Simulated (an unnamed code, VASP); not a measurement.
## Cross-check of MoS2 between VASP and the unnamed code

One calculation is typed for both programs; each brings its own data sets. How far apart do they land? The cell is taken from a series of runs on this material, whose earlier steps may have relaxed, scaled, displaced or heated it; both programs get it as it stands.

Method: plane waves, with VASP 6.6.1 beside it; PBEsol with D3(BJ), in the unnamed code.

**1. The structure**

The cell holds 6 atoms: 2 Mo and 4 S. Cell: a = 3.113 Å, b = 3.113 Å, c = 42.380 Å, α = 90.0°, β = 90.0°, γ = 120.0°. Vacuum lies along c.

Coordinates:

```xyz
6
Lattice="3.1129 0.0000 0.0000 -1.5565 2.6959 0.0000 0.0000 0.0000 42.3800" Properties=species:S:1:pos:R:3
Mo    0.0000    1.7973    9.7120
Mo    1.5565    0.8986   15.5780
S     1.5565    0.8986    8.1478
S     1.5565    0.8986   11.2758
S     0.0000    1.7973   14.0142
S     0.0000    1.7973   17.1422
```

**2. VASP: zone-centre phonons, PBEsol with D3(BJ)**

Second derivatives magnify differences that forces hide, and they need a tight electronic threshold.

Lines of VASP's logs that name or quote its potential files are left out.

The input, INCAR:

```
SYSTEM = MoS2
PREC = Accurate
ENCUT = 500
EDIFF = 1E-08
NELM = 120
ISMEAR = 0
SIGMA = 0.01
LREAL = .FALSE.
ALGO = Normal
GGA = PS
IVDW = 12
NBANDS = 32
LASPH = .TRUE.
LORBIT = 11
LWAVE = .FALSE.
LCHARG = .FALSE.
ISIF = 2
IBRION = 6
NFREE = 2
POTIM = 0.015
NSW = 1
GGA_COMPAT = .FALSE.
EFERMI = MIDGAP
NELMDL = -8
KPAR = 2
```

The input, POSCAR:

```
MoS2
1.0
    3.1129309124      0.0000000000      0.0000000000
   -1.5564654562      2.6958772504      0.0000000000
    0.0000000000      0.0000000000     42.3799560400
Mo S
2 4
Direct
    0.3333333334      0.6666666668      0.2291641103
    0.6666666668      0.3333333334      0.3675802557
    0.6666666668      0.3333333334      0.1922561716
    0.6666666668      0.3333333334      0.2660634940
    0.3333333334      0.6666666668      0.3306808720
    0.3333333334      0.6666666668      0.4044881944
```

The input, KPOINTS:

```
Automatic mesh
0
Gamma
9 9 1
0 0 0
```

PAW data sets: Mo_sv and S (PBE family, release 64).

On the command line:

```sh
mpirun -np 2 vasp_std
```

Numbers of over 12 decimals in the logs are rounded to 6 here.

Output:

```text
[banner, memory and clock lines left out]
running    2 mpi-ranks, on    1 nodes
 distrk:  each k-point on    1 cores,    2 groups
 distr:  one band on    1 cores,    1 groups

 POSCAR found type information on POSCAR MoS
 POSCAR found :  2 types and       6 ions
|                                                                             |
|               ----> ADVICE to this user running VASP <----                  |
|                                                                             |
|     You enforced a specific xc type in the INCAR file but a different       |
|     [... a line on the potential file left out ...]
|     I HOPE YOU KNOW WHAT YOU ARE DOING!                                     |
|                                                                             |

 LDA part: xc-table for (Slater+PW92), standard interpolation
 POSCAR, INCAR and KPOINTS ok, starting setup
 FFT: planning ... GRIDC
 FFT: planning ... GRID_SOFT
 FFT: planning ... GRID
 WAVECAR not read
 entering main loop
       N       E                     dE             d eps       ncg     rms          rms(c)
DAV:   1     0.451597860889E+03    0.45160E+03   -0.25679E+04   976   0.126E+03
DAV:   2    -0.108483225896E+02   -0.46245E+03   -0.45410E+03  1064   0.304E+02
DAV:   3    -0.486174773327E+02   -0.37769E+02   -0.37502E+02   944   0.834E+01
DAV:   4    -0.496142844612E+02   -0.99681E+00   -0.99209E+00  1000   0.141E+01
DAV:   5    -0.496407010736E+02   -0.26417E-01   -0.26379E-01   976   0.223E+00
DAV:   6    -0.496418840088E+02   -0.11829E-02   -0.11826E-02  1048   0.442E-01
DAV:   7    -0.496419236875E+02   -0.39679E-04   -0.39644E-04  1024   0.702E-02
DAV:   8    -0.496419251667E+02   -0.14792E-05   -0.14786E-05  1032   0.110E-02    0.380E+01
DAV:   9    -0.475112624772E+02    0.21307E+01   -0.16872E+01   840   0.232E+01    0.131E+01
DAV:  10    -0.472505378631E+02    0.26072E+00   -0.86036E+00   848   0.152E+01    0.872E+00
DAV:  11    -0.468248358690E+02    0.42570E+00   -0.17242E+00   880   0.752E+00    0.309E+00
DAV:  12    -0.468423195496E+02   -0.17484E-01   -0.19578E-01  1024   0.209E+00    0.170E+00
DAV:  13    -0.468248776924E+02    0.17442E-01   -0.94313E-02   912   0.176E+00    0.301E-01
DAV:  14    -0.468245055110E+02    0.37218E-03   -0.42551E-03   968   0.362E-01    0.202E-01
[...]
DAV:  26    -0.468246664265E+02   -0.29512E-05   -0.56457E-08   800   0.796E-04    0.557E-04
DAV:  27    -0.468246684964E+02   -0.20699E-05   -0.39857E-08   672   0.467E-04    0.466E-04
DAV:  28    -0.468246693582E+02   -0.86189E-06   -0.15237E-08   712   0.448E-04    0.956E-05
DAV:  29    -0.468246696607E+02   -0.30244E-06    0.81063E-10   592   0.220E-04    0.109E-04
DAV:  30    -0.468246698265E+02   -0.16585E-06    0.24155E-09   624   0.120E-04    0.778E-05
DAV:  31    -0.468246698634E+02   -0.36869E-07    0.44855E-09   544   0.722E-05    0.354E-05
DAV:  32    -0.468246698875E+02   -0.24077E-07    0.45751E-09   536   0.398E-05    0.103E-05
DAV:  33    -0.468246698907E+02   -0.32451E-08    0.47176E-09   504   0.193E-05
   1 F= -.48758165E+02 E0= -.48758165E+02  d E =0.000000E+00
[...]
8 F= -.48756127E+02 E0= -.48756127E+02  d E =0.000000E+00
[...]
9 F= -.48756157E+02 E0= -.48756157E+02  d E =0.000000E+00
[...]
10 F= -.48757004E+02 E0= -.48757004E+02  d E =0.000000E+00
[...]
11 F= -.48757004E+02 E0= -.48757004E+02  d E =0.000000E+00
[...]
12 F= -.48756058E+02 E0= -.48756058E+02  d E =0.000000E+00
 Finite differences progress:
  Degree of freedom:   6/  6
  Displacement:        1/  2
  Total:              11/ 12
 bond charge predicted
       N       E                     dE             d eps       ncg     rms          rms(c)
DAV:   1    -0.468205106455E+02    0.15158E-02   -0.10164E+00   768   0.365E+00    0.965E-01
DAV:   2    -0.468233242980E+02   -0.28137E-02   -0.35307E-02   976   0.839E-01    0.375E-01
DAV:   3    -0.468232472258E+02    0.77072E-04   -0.64909E-04   864   0.137E-01    0.231E-01
DAV:   4    -0.468232125472E+02    0.34679E-04   -0.36329E-04   912   0.804E-02    0.344E-02
DAV:   5    -0.468232074014E+02    0.51457E-05   -0.53716E-05   912   0.430E-02    0.299E-02
DAV:   6    -0.468232062090E+02    0.11924E-05   -0.93156E-06   944   0.164E-02    0.187E-02
DAV:   7    -0.468232058487E+02    0.36031E-06   -0.16744E-06   904   0.630E-03    0.121E-02
DAV:   8    -0.468232056486E+02    0.20005E-06   -0.10591E-06   952   0.589E-03    0.374E-03
DAV:   9    -0.468232057261E+02   -0.77465E-07   -0.38768E-07   776   0.270E-03    0.152E-03
DAV:  10    -0.468232057351E+02   -0.89858E-08   -0.18507E-08   776   0.794E-04
  13 F= -.48756161E+02 E0= -.48756161E+02  d E =0.000000E+00
 Finite differences progress:
  Degree of freedom:   6/  6
  Displacement:        2/  2
  Total:              12/ 12
```

OUTCAR, selected parts (step 2):

```text
ion  position               nearest neighbor table
   1  0.333  0.667  0.229-   4 2.38   4 2.38   4 2.38   3 2.38   3 2.38   3 2.38
   2  0.667  0.333  0.368-   5 2.38   5 2.38   5 2.38   6 2.38   6 2.38   6 2.38
   3  0.667  0.333  0.192-   1 2.38   1 2.38   1 2.38
   4  0.667  0.333  0.266-   1 2.38   1 2.38   1 2.38
   5  0.333  0.667  0.331-   2 2.38   2 2.38   2 2.38
   6  0.333  0.667  0.404-   2 2.38   2 2.38   2 2.38

  LATTYP: Found a hexagonal cell.
 ALAT       =     3.1129309124
 C/A-ratio  =    13.6141653100

 Subroutine GETGRP returns: Found 12 space group operations
 (whereof  6 operations were pure point group operations)

The static configuration has the point symmetry C_3v.
 The point group associated with its full space group is D_3d.

 Found     12 irreducible k-points:

   k-points           NKPTS =     12   k-points in BZ     NKDIM =     12   number of bands    NBANDS=     32

   dimension x,y,z NGX =    24 NGY =   24 NGZ =  320
   dimension x,y,z NGXF=    48 NGYF=   48 NGZF=  640

   ENCUT  =  500.0 eV  36.75 Ry    6.06 a.u.   5.68  5.68 77.27*2*pi/ulx,y,z

   NELECT =      52.0000    total number of electrons

 k-points in reciprocal lattice and weights: Automatic mesh
   0.00000000  0.00000000  0.00000000       0.012
   0.11111111  0.00000000  0.00000000       0.074
   0.22222222  0.00000000  0.00000000       0.074
   0.33333333  0.00000000  0.00000000       0.074
   0.44444444  0.00000000  0.00000000       0.074
   0.11111111  0.11111111  0.00000000       0.074
   0.22222222  0.11111111  0.00000000       0.148
   0.33333333  0.11111111  0.00000000       0.148
   0.44444444  0.11111111  0.00000000       0.074
   0.22222222  0.22222222  0.00000000       0.074
   0.33333333  0.22222222  0.00000000       0.148
   0.33333333  0.33333333  0.00000000       0.025

 Edisp (eV)   -1.93403

 average (electrostatic) potential at core
       1 -83.3078       2 -83.2977       3 -93.3722       4 -93.4121       5 -93.3914
       6 -93.3533

 E-fermi :  -0.9028

 k-point     1 :       0.0000    0.0000    0.0000
  band No.  band energies     occupation
    ...
     22      -3.5054      2.00000
     23      -3.5054      2.00000
     24      -3.4010      2.00000
     25      -2.4739      2.00000
     26      -1.4643      2.00000
     27       0.8237      0.00000
     28       0.8237      0.00000
     29       0.8551      0.00000
     30       0.8551      0.00000
     31       1.0445      0.00000
    ...

 k-point     2 :       0.1111    0.0000    0.0000
  band No.  band energies     occupation
    ...
     22      -3.8067      2.00000
     23      -3.3748      2.00000
     24      -2.9619      2.00000
     25      -2.4942      2.00000
     26      -1.8057      2.00000
     27       0.5997      0.00000
     28       0.6361      0.00000
     29       0.6587      0.00000
     30       0.7852      0.00000
     31       0.8217      0.00000
    ...

 k-point     3 :       0.2222    0.0000    0.0000
  band No.  band energies     occupation
    ...
     22      -3.9331      2.00000
     23      -3.5699      2.00000
     24      -3.1616      2.00000
     25      -2.8148      2.00000
     26      -2.7050      2.00000
     27      -0.0224      0.00000
     28       0.3778      0.00000
     29       0.3822      0.00000
     30       0.5821      0.00000
     31       0.7556      0.00000
    ...

 Edisp (eV)   -1.93296

  Total       0.15786     0.15786     0.40116     0.00000     0.00000    -0.00000
  in kB       0.71115     0.71115     1.80717     0.00000     0.00000    -0.00000
  external pressure =        1.08 kB  Pullay stress =        0.00 kB

  energy-cutoff  :      500.00
[...]
1.55647      0.89863      8.14781         0.000000     -0.000000     -0.028138
      1.55647      0.89863     11.26076         0.000000     -0.000000      0.274301
      0.00000      1.79725     14.01424        -0.000000     -0.000000     -0.002662
      0.00000      1.79725     17.14219         0.000000      0.000000     -0.000110
 -----------------------------------------------------------------------------------
    total drift:                               -0.000001     -0.000001      0.000223

  FREE ENERGIE OF THE ION-ELECTRON SYSTEM (eV)
  ---------------------------------------------------
  free  energy   TOTEN  =       -48.7561608038 eV

  energy  without entropy=      -48.7561608038  energy(sigma->0) =      -48.75616080

 Eigenvectors and eigenvalues of the dynamical matrix
 ----------------------------------------------------

   1 f  =   14.324580 THz    90.003990 2PiTHz  477.816553 cm-1    59.241676 meV
             X         Y         Z           dx          dy          dz
      0.000000  1.797252  9.711965     0.000000   -0.000000    0.442369
      1.556465  0.898626 15.578035     0.000000   -0.000000   -0.442369
      1.556465  0.898626  8.147808    -0.000000    0.000000   -0.378607
      1.556465  0.898626 11.275759    -0.000000   -0.000000   -0.401206
      0.000000  1.797252 14.014241    -0.000000    0.000000    0.401206
      0.000000  1.797252 17.142192    -0.000000    0.000000    0.378607

   2 f  =   14.269932 THz    89.660629 2PiTHz  475.993708 cm-1    59.015672 meV
             X         Y         Z           dx          dy          dz
      0.000000  1.797252  9.711965    -0.000000   -0.000000    0.447417
      1.556465  0.898626 15.578035     0.000000   -0.000000    0.447417
      1.556465  0.898626  8.147808    -0.000000    0.000000   -0.395737
      1.556465  0.898626 11.275759     0.000000   -0.000000   -0.378432
      0.000000  1.797252 14.014241    -0.000000    0.000000   -0.378432
      0.000000  1.797252 17.142192    -0.000000    0.000000   -0.395737

   3 f  =   12.423612 THz    78.059858 2PiTHz  414.407097 cm-1    51.379909 meV
             X         Y         Z           dx          dy          dz
      0.000000  1.797252  9.711965    -0.000000    0.000000    0.021995
      1.556465  0.898626 15.578035     0.000000    0.000000   -0.021995
      1.556465  0.898626  8.147808     0.000000   -0.000000   -0.501760
      1.556465  0.898626 11.275759     0.000000   -0.000000    0.497748
      0.000000  1.797252 14.014241    -0.000000   -0.000000   -0.497748
      0.000000  1.797252 17.142192     0.000000   -0.000000    0.501760

   4 f  =   12.265103 THz    77.063915 2PiTHz  409.119800 cm-1    50.724368 meV
             X         Y         Z           dx          dy          dz
      0.000000  1.797252  9.711965    -0.000000   -0.000000    0.007803
      1.556465  0.898626 15.578035    -0.000000   -0.000000    0.007803
      1.556465  0.898626  8.147808     0.000000    0.000000    0.493260
      1.556465  0.898626 11.275759     0.000000    0.000000   -0.506590
      0.000000  1.797252 14.014241     0.000000    0.000000   -0.506590
      0.000000  1.797252 17.142192     0.000000    0.000000    0.493260

   5 f  =   11.704432 THz    73.541118 2PiTHz  390.417842 cm-1    48.405621 meV
             X         Y         Z           dx          dy          dz
      0.000000  1.797252  9.711965     0.000003   -0.447676   -0.000000
      1.556465  0.898626 15.578035     0.000003   -0.447676   -0.000000
      1.556465  0.898626  8.147808    -0.000002    0.392422   -0.000000
      1.556465  0.898626 11.275759    -0.000002    0.381565    0.000000
      0.000000  1.797252 14.014241    -0.000002    0.381565    0.000000
      0.000000  1.797252 17.142192    -0.000002    0.392422   -0.000000

   6 f  =   11.704432 THz    73.541118 2PiTHz  390.417842 cm-1    48.405621 meV
             X         Y         Z           dx          dy          dz
      0.000000  1.797252  9.711965     0.447676    0.000003   -0.000000
      1.556465  0.898626 15.578035     0.447676    0.000003    0.000000
      1.556465  0.898626  8.147808    -0.392422   -0.000002    0.000000
      1.556465  0.898626 11.275759    -0.381565   -0.000002   -0.000000
      0.000000  1.797252 14.014241    -0.381565   -0.000002   -0.000000
      0.000000  1.797252 17.142192    -0.392422   -0.000002    0.000000

   7 f  =   11.691145 THz    73.457628 2PiTHz  389.974606 cm-1    48.350667 meV
             X         Y         Z           dx          dy          dz
      0.000000  1.797252  9.711965     0.000000    0.446673   -0.000000
      1.556465  0.898626 15.578035    -0.000000   -0.446673   -0.000000
      1.556465  0.898626  8.147808    -0.000000   -0.391551   -0.000000
      1.556465  0.898626 11.275759    -0.000000   -0.383629    0.000000
      0.000000  1.797252 14.014241     0.000000    0.383629    0.000000
      0.000000  1.797252 17.142192     0.000000    0.391551   -0.000000

   8 f  =   11.691145 THz    73.457628 2PiTHz  389.974606 cm-1    48.350667 meV
             X         Y         Z           dx          dy          dz
      0.000000  1.797252  9.711965     0.446673   -0.000000    0.000000
      1.556465  0.898626 15.578035    -0.446673    0.000000   -0.000000
      1.556465  0.898626  8.147808    -0.391551    0.000000   -0.000000
      1.556465  0.898626 11.275759    -0.383629    0.000000    0.000000
      0.000000  1.797252 14.014241     0.383629   -0.000000    0.000000
      0.000000  1.797252 17.142192     0.391551   -0.000000   -0.000000

   9 f  =    8.714339 THz    54.753804 2PiTHz  290.679045 cm-1    36.039592 meV
             X         Y         Z           dx          dy          dz
      0.000000  1.797252  9.711965    -0.000000   -0.004488    0.000000
      1.556465  0.898626 15.578035     0.000000    0.004488    0.000000
      1.556465  0.898626  8.147808     0.000003    0.492236    0.000000
      1.556465  0.898626 11.275759    -0.000003   -0.507626    0.000000
      0.000000  1.797252 14.014241     0.000003    0.507626    0.000000
      0.000000  1.797252 17.142192    -0.000003   -0.492236    0.000000

  10 f  =    8.714339 THz    54.753804 2PiTHz  290.679045 cm-1    36.039592 meV
             X         Y         Z           dx          dy          dz
      0.000000  1.797252  9.711965    -0.004488    0.000000    0.000000
      1.556465  0.898626 15.578035     0.004488   -0.000000    0.000000
      1.556465  0.898626  8.147808     0.492236   -0.000003    0.000000
      1.556465  0.898626 11.275759    -0.507626    0.000003    0.000000
      0.000000  1.797252 14.014241     0.507626   -0.000003   -0.000000
      0.000000  1.797252 17.142192    -0.492236    0.000003    0.000000

  11 f  =    8.639210 THz    54.281760 2PiTHz  288.173043 cm-1    35.728888 meV
             X         Y         Z           dx          dy          dz
      0.000000  1.797252  9.711965     0.000000    0.004907   -0.000000
      1.556465  0.898626 15.578035     0.000000    0.004907   -0.000000
      1.556465  0.898626  8.147808     0.000007    0.495796   -0.000000
      1.556465  0.898626 11.275759    -0.000007   -0.504145   -0.000000
      0.000000  1.797252 14.014241    -0.000007   -0.504145   -0.000000
      0.000000  1.797252 17.142192     0.000007    0.495796   -0.000000

  12 f  =    8.639210 THz    54.281760 2PiTHz  288.173043 cm-1    35.728888 meV
             X         Y         Z           dx          dy          dz
      0.000000  1.797252  9.711965    -0.004907    0.000000   -0.000000
      1.556465  0.898626 15.578035    -0.004907    0.000000    0.000000
      1.556465  0.898626  8.147808    -0.495796    0.000007    0.000000
      1.556465  0.898626 11.275759     0.504145   -0.000007    0.000000
      0.000000  1.797252 14.014241     0.504145   -0.000007   -0.000000
      0.000000  1.797252 17.142192    -0.495796    0.000007   -0.000000

  13 f  =    1.629238 THz    10.236805 2PiTHz   54.345536 cm-1     6.737985 meV
             X         Y         Z           dx          dy          dz
      0.000000  1.797252  9.711965     0.000000    0.000000   -0.551204
      1.556465  0.898626 15.578035    -0.000000   -0.000000    0.551204
      1.556465  0.898626  8.147808     0.000000    0.000000   -0.323873
      1.556465  0.898626 11.275759     0.000000    0.000000   -0.302127
      0.000000  1.797252 14.014241    -0.000000   -0.000000    0.302127
      0.000000  1.797252 17.142192    -0.000000   -0.000000    0.323873
    [... 42 further lines ...]
      1.556465  0.898626 11.275759    -0.189993    0.253275    0.000000
      0.000000  1.797252 14.014241    -0.189993    0.253275    0.000000
      0.000000  1.797252 17.142192    -0.189942    0.253208    0.000000

 ELASTIC MODULI CONTR FROM IONIC RELAXATION (kBar)
 Direction    XX          YY          ZZ          XY          YZ          ZX
 --------------------------------------------------------------------------------
 XX        -130.7961    -85.4698   -308.0111      0.0000     -2.9267      0.0000
 YY         -85.4698   -130.7961   -308.0111     -0.0000      2.9267     -0.0000
 ZZ        -308.0111   -308.0111   -916.3868     -0.0000      0.0000     -0.0000
 XY           0.0000     -0.0000     -0.0000    -22.6632      0.0000     -2.9267
 YZ          -2.9267      2.9267      0.0000      0.0000   -448.8277     -0.0000
 ZX           0.0000     -0.0000     -0.0000     -2.9267     -0.0000   -448.8273
 --------------------------------------------------------------------------------

 total charge
# of ion       s       p       d       tot
------------------------------------------
    1        2.305   6.239   4.025  12.569
    2        2.305   6.239   4.025  12.569
    3        1.358   2.335   0.000   3.692
    4        1.360   2.334   0.000   3.694
    5        1.360   2.334   0.000   3.694
    6        1.358   2.335   0.000   3.692
--------------------------------------------------
tot         10.045  21.815   8.050  39.910

[... 3 further parts left out ...]
```

CONTCAR:

```
MoS2
   1.00000000000000
     3.1129309124000000    0.0000000000000000    0.0000000000000000
    -1.5564654562000000    2.6958772504000001    0.0000000000000000
     0.0000000000000000    0.0000000000000000   42.3799560400000033
  Mo              S
     2     4
Direct
     0.3333333333999988    0.6666666667999976    0.2291641102999975
     0.6666666667999976    0.3333333333999988    0.3675802556999983
     0.6666666667999976    0.3333333333999988    0.1922561716000004
     0.6666666667999978    0.3333333333999988    0.2657095530948748
     0.3333333333999988    0.6666666667999976    0.3306808720000021
     0.3333333333999988    0.6666666667999976    0.4044881944000025
```

Levels, forces or a CONTCAR printed for this step are those of its last displaced cell, not of the structure at rest.

[end of part 1 of 2]

[Lines on the potential files, build, host, timing and source positions are cut from VASP's logs without a mark.]

[Logs are printed without paths, hosts, clocks, repeated set-up lines and the standing remarks that a program may print on its own settings, such as how far it seeks lower states.]

[Hosts, paths, dates, database ids (printed as entryN), source tags and the programs' standing remarks are cut or masked in the printed files.]

[VASP runs that did not converge can be left out without a line of their own.]
